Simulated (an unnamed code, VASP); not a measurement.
# Hf: VASP beside the unnamed code, part 2 of 2

One calculation is typed for both programs; each brings its own data sets and cutoff. How far apart do they land?  The cell is taken from a series of runs on this material, whose earlier steps may have relaxed or scaled it; both programs get it as it stands.

VASP 6.6.1 and the unnamed code.

So far: Starting point; the unnamed code: relaxation of cell and atoms, PBE; VASP: relaxation of cell and atoms, PBE.

### Step 3. VASP: relaxation of cell and atoms, PBE (continued)

Level of this step: PBE; plane waves and PAW (Hf_pv) (VASP).

Numbers of over 12 decimals in the logs are rounded to 6 here.

Parts of OUTCAR (step 3):

```text
ion  position               nearest neighbor table
   1  0.063  0.000  0.987-   4 3.07   4 3.07   3 3.09   3 3.11   3 3.19   2 3.30   2 3.30   2 3.39
                             2 3.39   4 3.54   4 3.54
   2  0.687  0.500  0.263-   3 3.07   3 3.07   4 3.09   4 3.11   4 3.19   1 3.30   1 3.30   1 3.39
                             1 3.39   3 3.54   3 3.54
   3  0.437  0.000  0.513-   4 2.88   4 2.88   2 3.07   2 3.07   1 3.09   1 3.11   1 3.19   2 3.54
                             2 3.54   4 3.74   4 3.74
   4  0.313  0.500  0.737-   3 2.88   3 2.88   1 3.07   1 3.07   2 3.09   2 3.11   2 3.19   1 3.54
                             1 3.54   3 3.74   3 3.74

  LATTYP: Found a simple monoclinic cell.
 ALAT       =     3.0691992272
 B/A-ratio  =     1.6329931619
 C/A-ratio  =     1.9148545102
 COS(beta)  =    -0.1740777274

 Subroutine GETGRP returns: Found  4 space group operations
 (whereof  2 operations were pure point group operations)

The static configuration has the point symmetry C_1h.
 The point group associated with its full space group is C_2h.

 Found    290 irreducible k-points:

   k-points           NKPTS =    290   k-points in BZ     NKDIM =    290   number of bands    NBANDS=     26

   dimension x,y,z NGX =    24 NGY =   40 NGZ =   48
   dimension x,y,z NGXF=    48 NGYF=   80 NGZF=   96

   ENCUT  =  500.0 eV  36.75 Ry    6.06 a.u.   5.60  9.14 10.72*2*pi/ulx,y,z

   NELECT =      40.0000    total number of electrons

 k-points in reciprocal lattice and weights: Automatic mesh
   0.00000000  0.00000000  0.00000000       0.001
   0.07142857  0.00000000 -0.00000000       0.002
   0.14285714  0.00000000  0.00000000       0.002
   0.21428571  0.00000000  0.00000000       0.002
   0.28571429  0.00000000 -0.00000000       0.002
   0.35714286  0.00000000 -0.00000000       0.002
   0.42857143  0.00000000  0.00000000       0.002
   0.50000000  0.00000000 -0.00000000       0.001
   0.00000000  0.12500000  0.00000000       0.002
[...]
0.42857143  0.50000000  0.50000000       0.002
   0.50000000  0.50000000  0.50000000       0.001

 average (electrostatic) potential at core
       1 -37.5239       2 -37.5239       3 -37.2670       4 -37.2670

 E-fermi :   4.7456

 k-point     1 :       0.0000    0.0000    0.0000
  band No.  band energies     occupation
    ...
     16       2.2938      2.00000
     17       3.4780      2.00000
     18       3.8776      2.00000
     19       3.8893      2.00000
     20       4.4954      2.07071
     21       5.8162     -0.00000
     22       5.9751     -0.00000
     23       5.9832     -0.00000
     24       6.8062     -0.00000
     25       6.8704     -0.00000
    ...

 k-point     2 :       0.0714    0.0000   -0.0000
  band No.  band energies     occupation
    ...
     16       2.4829      2.00000
     17       3.4438      2.00000
     18       3.7961      2.00000
     19       3.9763      2.00000
     20       4.4410      2.05326
     21       5.6926     -0.00000
     22       5.8225     -0.00000
     23       6.0871     -0.00000
     24       6.6149     -0.00000
     25       6.9425     -0.00000
    ...

 k-point     3 :       0.1429    0.0000    0.0000
  band No.  band energies     occupation
    ...
     16       2.8843      2.00000
     17       3.3362      2.00000
     18       3.6480      2.00000
     19       4.1765      2.00043
     20       4.2828      2.00511
     21       5.1136     -0.02589
     22       5.8951     -0.00000
     23       6.3382     -0.00000
     24       6.4847     -0.00000
     25       6.6809     -0.00000
    ...

  Total       -0.0040329      0.0086202      0.0086202     -0.0002583      0.0009748     -0.0002584
  in kB       -0.0723231      0.1545895      0.1545895     -0.0046330      0.0174821     -0.0046335
  external PRESSURE =       0.0789520 kB  Pullay stress =       0.0000000 kB

  energy-cutoff  :      500.00
  volume of cell :       89.34
      direct lattice vectors                 reciprocal lattice vectors
    -1.910573500  1.740188285  1.740188285    -0.129433076  0.216272171  0.216272171
    -0.000000000 -3.463034278  3.463034278     0.000000000 -0.144382053  0.144382053
     5.579457731  1.669577676  1.669577676     0.134907124  0.074058071  0.074058071

 POSITION                                       TOTAL-FORCE (eV/Angst)
 -----------------------------------------------------------------------------------
      5.38108      1.73453      1.73453        -0.003808     -0.001975     -0.001975
      0.16031     -0.07394      3.38910         0.003808      0.001975      0.001975
      2.15365      1.35740      1.35740        -0.001832     -0.000248     -0.000248
      3.38774      0.30319      3.76623         0.001832      0.000248      0.000248
 -----------------------------------------------------------------------------------
    total drift:                                0.000000     -0.000000     -0.000000

  FREE ENERGIE OF THE ION-ELECTRON SYSTEM (eV)
  ---------------------------------------------------
  free  energy   TOTEN  =       -39.5094333593 eV

  energy  without entropy=      -39.5098806450  energy(sigma->0) =      -39.50958245

 reached required accuracy - stopping structural energy minimisation

 total charge
# of ion       s       p       d       tot
------------------------------------------
    1        0.380   6.402   1.490   8.272
    2        0.380   6.402   1.490   8.272
    3        0.403   6.354   1.646   8.402
    4        0.403   6.354   1.646   8.402
--------------------------------------------------
tot          1.566  25.511   6.271  33.349

[... 3 further parts left out ...]
```

CONTCAR:

```
Hf
   1.00000000000000
    -1.9105734996617201    1.7401882851633013    1.7401882851633013
    -0.0000000000000000   -3.4630342780991019    3.4630342780991019
     5.5794577308491302    1.6695776757854721    1.6695776757854719
  Hf
     4
Direct
     0.0537727557398170    0.0000000000000000    0.9828585308155153
     0.6962272794601859    0.5000000000000000    0.2671414339844821
     0.3083838370864343    0.0000000000000000    0.4915966362568583
     0.4416161982135633    0.5000000000000000    0.7584033285431458
```

Harder data sets than Hf_pv exist (the GW ones), and pressures, volumes and forces can shift noticeably with them. The run keeps the 4 symmetry operations of its start, so it cannot find a distortion of lower symmetry.

### Step 4. Side by side

Known differences besides the PAW data sets themselves: the data sets differ in valence electrons: 104 a cell in the unnamed code, 40 in VASP; the data sets hold 104 valence electrons in the unnamed code (PAW soft_1 files) and 40 in VASP; the cutoff is 420 eV in the unnamed code and 500 eV in VASP; the unnamed code adds a Pulay correction to the stress that steers its cell, VASP none. Total energies have different zeros and are not compared.

Compared:

```
                                         quantity  unnamed  VASP  difference
                                      volume (Å³)   89.70  89.34     +0.41 %
edge a after relaxation, in the typed setting (Å)   3.118  3.116     +0.09 %
edge b after relaxation, in the typed setting (Å)   4.905  4.897     +0.15 %
edge c after relaxation, in the typed setting (Å)   6.068  6.059     +0.15 %
```

### Step 5. What came out

```yaml
difference_in_volume_relaxation_of_cell_and_atoms_pbe: 0.41 %
```

**Reading.** The difference in volume is 0.41 % (relaxation of cell and atoms, PBE), within the 1.2 % picked in this series as the mark of a large difference, as far as the stopping tolerances let one tell. Differences of this kind measure data sets and numerical settings, not the functional's error against experiment.

[Lines on the potential files, build, host, timing and source positions are cut from VASP's logs without a mark.]

[Logs are printed without paths, hosts, clocks, repeated set-up lines and the standing remarks that a program may print on its own settings, such as how far it seeks lower states.]

[Hosts, paths, dates, database ids (printed as entryN), source tags and the programs' standing remarks are cut or masked in the printed files.]
